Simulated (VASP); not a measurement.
Computed with PBE GGA, VASP's PBE PAW potentials (set 64) (plane waves; VASP).

VASP input:

**INCAR**
```
! general
SYSTEM =GaSe
PREC   =Accurate
ENCUT  =400   ! plane-wave cut-off (eV)
LREAL  =F
LASPH  =T

! electronic loop
EDIFF  =1E-6
NELM   =100
ALGO   =Normal
LMAXMIX=4   ! l cut-off of mixed one-centre charges

! smearing
ISMEAR =0   ! Gaussian
SIGMA  =0.05   ! width (eV)

! functional
GGA    =PE

! output
LWAVE  =T
LCHARG =F
```

### KPOINTS
```
Automatic mesh
0
Gamma
6 6 1
0 0 0
```

File POSCAR:
```
GaSe
1
    3.8186689921     0.0000000292     0.0000000000
   -1.9093339458     3.3070642918     0.0000000000
    0.0000000000     0.0000000000    17.5388064893
Ga Se
4 4
Direct
  0.3333330000   0.6666670000   0.1796354483
  0.6666670000   0.3333330000   0.6796354483
  0.6666670000   0.3333330000   0.8203645517
  0.3333330000   0.6666670000   0.3203645517
  0.3333330000   0.6666670000   0.6129516630
  0.6666670000   0.3333330000   0.1129516630
  0.6666670000   0.3333330000   0.3870483370
  0.3333330000   0.6666670000   0.8870483370
```

POTCAR, in this order: Ga_d Se (PBE.64 set). Program: vasp_std.

What VASP printed:

### OUTCAR
```
 ion  position               nearest neighbor table
   1  0.333  0.667  0.180-   4 2.47   6 2.50   6 2.50   6 2.50
   2  0.667  0.333  0.680-   3 2.47   5 2.50   5 2.50   5 2.50
   3  0.667  0.333  0.820-   2 2.47   8 2.50   8 2.50   8 2.50
   4  0.333  0.667  0.320-   1 2.47   7 2.50   7 2.50   7 2.50
   5  0.333  0.667  0.613-   2 2.50   2 2.50   2 2.50
   6  0.667  0.333  0.113-   1 2.50   1 2.50   1 2.50
   7  0.667  0.333  0.387-   4 2.50   4 2.50   4 2.50
   8  0.333  0.667  0.887-   3 2.50   3 2.50   3 2.50
  LATTYP: Found a hexagonal cell.
 ALAT       =     3.8186689921
 C/A-ratio  =     4.5929109136
 Subroutine PRICEL returns:
 Original cell was already a primitive cell.
 Subroutine GETGRP returns: Found 24 space group operations
The static configuration has the point symmetry D_3d.
 The point group associated with its full space group is D_6h.
The dynamic configuration has the point symmetry D_3d.
 Subroutine INISYM returns: Found 24 space group operations
 Subroutine IBZKPT returns following result:
 Found      7 irreducible k-points:

 Following reciprocal coordinates:
            Coordinates               Weight
  0.000000  0.000000  0.000000      1.000000
  0.166667  0.000000  0.000000      6.000000
  0.333333  0.000000  0.000000      6.000000
  0.500000  0.000000  0.000000      3.000000
  0.166667  0.166667  0.000000      6.000000
  0.333333  0.166667  0.000000     12.000000
  0.333333  0.333333  0.000000      2.000000
   k-points           NKPTS =      7   k-points in BZ     NKDIM =      7   number of bands    NBANDS=     45
   number of dos      NEDOS =    301   number of ions     NIONS =      8
   total plane-waves  NPLWV =  94080
   dimension x,y,z NGX =    28 NGY =   28 NGZ =  120
   dimension x,y,z NGXF=    56 NGYF=   56 NGZF=  240
   ions per type =               4   4
   PREC   = accura    normal or accurate (medium, high low for compatibility)
   ISTART =      0    job   : 0-new  1-cont  2-samecut
   ICHARG =      2    charge: 1-file 2-atom 10-const
   ISPIN  =      1    spin polarized calculation?
   LNONCOLLINEAR =      F non collinear calculations
   LSORBIT =      F    spin-orbit coupling
   INIWAV =      1    electr: 0-lowe 1-rand  2-diag
   ENCUT  =  400.0 eV  29.40 Ry    5.42 a.u.   6.23  6.23 28.60*2*pi/ulx,y,z
   NELM   =    100;   NELMIN=  2; NELMDL= -5     # of ELM steps
   EDIFF  = 0.1E-05   stopping-criterion for ELM
   LREAL  =      F    real-space projection
   NLSPLINE    = F    spline interpolate recip. space projectors
   LMAXMIX     =    4 max onsite mixed and CHGCAR
   VOSKOWN=      0    Vosko Wilk Nusair interpolation
   EDIFFG = 0.1E-04   stopping-criterion for IOM
   NSW    =      0    number of steps for IOM
   NBLOCK =      1;   KBLOCK =      1    inner block; outer block
   IBRION =     -1    ionic relax: 0-MD 1-quasi-New 2-CG
   NFREE  =      0    steps in history (QN), initial steepest desc. (CG)
   ISIF   =      2    stress and relaxation
   ISYM   =      2    0-nonsym 1-usesym 2-fastsym
   TEIN   =    0.0    initial temperature
   TEBEG  =    0.0;   TEEND  =   0.0 temperature during run
   SMASS  =  -3.00    Nose mass-parameter (am)
   PSTRESS=    0.0 pullay stress
   NELECT =      76.0000    total number of electrons
   EFERMI =   0.00;   METHOD = LEGACY
   ISMEAR =     0;   SIGMA  =   0.05  broadening in eV -4-tet -1-fermi 0-gaus
   IALGO  =     38    algorithm
   LDIAG  =      T    sub-space diagonalisation (order eigenvalues)
   IMIX   =      4    mixing-type and parameters
     AMIX     =   0.40;   BMIX     =  1.00
     AMIX_MAG =   1.60;   BMIX_MAG =  1.00
     AMIN     =   0.10
   GGA     = PE    functional components
   VOSKOWN =     0    Vosko Wilk Nusair interpolation
   LHFCALC =     F    Hartree Fock is set to
   LHFONE  =     F    Hartree Fock one center treatment
...
```

OSZICAR:
```
       N       E                     dE             d eps       ncg     rms          rms(c)
DAV:   1     0.667910099636E+03    0.66791E+03   -0.30192E+04   668   0.191E+03
DAV:   2     0.795074229764E+02   -0.58840E+03   -0.57331E+03   696   0.532E+02
DAV:   3    -0.238569502291E+02   -0.10336E+03   -0.99846E+02   762   0.162E+02
DAV:   4    -0.305935378395E+02   -0.67366E+01   -0.66945E+01   738   0.442E+01
DAV:   5    -0.308473075215E+02   -0.25377E+00   -0.25320E+00   786   0.814E+00    0.723E+00
DAV:   6    -0.303860442962E+02    0.46126E+00   -0.91598E-01   872   0.132E+01    0.442E+00
DAV:   7    -0.303258884562E+02    0.60156E-01   -0.68856E-01   708   0.384E+00    0.756E-01
DAV:   8    -0.303285662175E+02   -0.26778E-02   -0.93735E-02   691   0.299E+00    0.407E-01
DAV:   9    -0.303310063629E+02   -0.24401E-02   -0.14680E-02   780   0.101E+00    0.171E-01
DAV:  10    -0.303310526249E+02   -0.46262E-04   -0.20428E-03   843   0.294E-01    0.877E-02
DAV:  11    -0.303313016885E+02   -0.24906E-03   -0.65957E-04   719   0.101E-01    0.208E-02
DAV:  12    -0.303313326756E+02   -0.30987E-04   -0.83526E-05   720   0.614E-02    0.241E-02
DAV:  13    -0.303313490201E+02   -0.16345E-04   -0.32923E-05   711   0.285E-02    0.790E-03
DAV:  14    -0.303313485837E+02    0.43636E-06   -0.63711E-06   701   0.196E-02
   1 F= -.30331349E+02 E0= -.30331349E+02  d E =-.587380E-12
```

**OUTCAR**
```
------------------------ aborting loop because EDIFF is reached ----------------------------------------
  FORCE on cell =-STRESS in cart. coord.  units (eV):
  Direction    XX          YY          ZZ          XY          YZ          ZX
  --------------------------------------------------------------------------------------
  Total       -0.0178148     -0.0178148      0.1087253     -0.0000000      0.0000000     -0.0000000
  in kB       -0.1288658     -0.1288658      0.7864780     -0.0000000      0.0000000     -0.0000000
  external PRESSURE =       0.1762488 kB  Pullay stress =       0.0000000 kB
  volume of cell :      221.49
      direct lattice vectors                 reciprocal lattice vectors
     3.818668992  0.000000029  0.000000000     0.261871348  0.151191452  0.000000000
    -1.909333946  3.307064292  0.000000000    -0.000000002  0.302382992  0.000000000
     0.000000000  0.000000000 17.538806489     0.000000000  0.000000000  0.057016422
  FREE ENERGIE OF THE ION-ELECTRON SYSTEM (eV)
  ---------------------------------------------------
  free  energy   TOTEN  =       -30.3313485837 eV

  energy  without entropy=      -30.3313485837  energy(sigma->0) =      -30.33134858
```
(Selected blocks of OUTCAR.)

### OUTCAR
```
 val. band max:        2.0573429002   @ k =   0.0000   0.0000   0.0000

 cond. band min:       3.2132167148   @ k =   0.0000   0.0000   0.0000


 Fermi energy:         2.2865343539

 k-point     1 :       0.0000    0.0000    0.0000
  band No.  band energies     occupation
      1     -12.6945      2.00000
      2     -12.6944      2.00000
      3     -12.5823      2.00000
      4     -12.5823      2.00000
      5     -12.5823      2.00000
      6     -12.5823      2.00000
      7     -12.5284      2.00000
      8     -12.5284      2.00000
      9     -12.5284      2.00000
     10     -12.5284      2.00000
     11     -12.5263      2.00000
     12     -12.5263      2.00000
     13     -12.5262      2.00000
     14     -12.5262      2.00000
     15     -12.3824      2.00000
     16     -12.3824      2.00000
     17     -12.3823      2.00000
     18     -12.3823      2.00000
     19     -12.3674      2.00000
     20     -12.3660      2.00000
     21     -11.5275      2.00000
     22     -11.4818      2.00000
     23     -11.3324      2.00000
     24     -11.2826      2.00000
     25      -4.3541      2.00000
     26      -4.2239      2.00000
     27      -1.8471      2.00000
     28      -1.4135      2.00000
     29       1.0233      2.00000
     30       1.0233      2.00000
     31       1.0504      2.00000
     32       1.0505      2.00000
     33       1.1459      2.00000
     34       1.1459      2.00000
     35       1.1746      2.00000
     36       1.1746      2.00000
     37       1.1900      2.00000
     38       2.0573      2.00000
     39       3.2132      0.00000
     40       3.8134      0.00000
     41       4.4651      0.00000
     42       4.4863      0.00000
     43       6.3208      0.00000
     44       6.3283      0.00000
     45       6.3434      0.00000

 k-point     2 :       0.1667    0.0000    0.0000
  band No.  band energies     occupation
      1     -12.6979      2.00000
      2     -12.6977      2.00000
      3     -12.6306      2.00000
...
```

Without a dispersion term in the relaxation, distances and binding between the weakly bound layers, chains or molecules are unreliable, and so is what depends on them.

The structure was generated: GaSe was put into the beta-GaS type (P6_3/mmc), a phase also known from measurement. It was relaxed first, which changed the volume by +23 %.
